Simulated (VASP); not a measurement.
Level of theory: PBE GGA, VASP's PBE PAW potentials (set 64) (plane waves; VASP).

VASP ran on this input.

**INCAR**
```
SYSTEM=FeO
PREC=Accurate; ENCUT=520; LREAL=.FALSE.
LASPH=.TRUE.
EDIFF=1E-6; NELM=100; ALGO=Normal
LMAXMIX=4
ISMEAR=1; SIGMA=0.1
GGA=PE
MAGMOM=4.0 -4.0 2*0.0
ISPIN=2
IBRION=2; NSW=60; ISIF=3
EDIFFG=-0.02
LWAVE=.FALSE.; LCHARG=.FALSE.; LORBIT=10
```

POSCAR:
```
FeO
1
    4.5085765519     2.4860809137     2.4860809137
    2.4860809137     4.5085765519     2.4860809137
    2.4860809137     2.4860809137     4.5085765519
Fe O
2 2
Direct
  0.0000000000   0.0000000000   1.0000000000
  0.5000000000   0.5000000000   0.5000000000
  0.2500000000   0.2500000000   0.2500000000
  0.7500000000   0.7500000000   0.7500000000
```

KPOINTS:
```
K-points
0
gamma
 11 11 11
```

POTCAR, in this order: Fe O (PBE.64 set). Program: vasp_std.

### Question
What will the output report for the number of irreducible k-points (NKPTS), largest plane-wave count, number of space-group operations, FFT grid (NGX, NGY, NGZ)?

### Answer

The number of irreducible k-points (NKPTS) is 146 and the largest plane-wave count comes out as 1067. The number of space-group operations is 12 and the FFT grid (NGX, NGY, NGZ) is 48 × 48 × 48.

The compound is FeO in the rock salt, AFM-II order structure. It was relaxed first. The start is the result of an earlier pass.
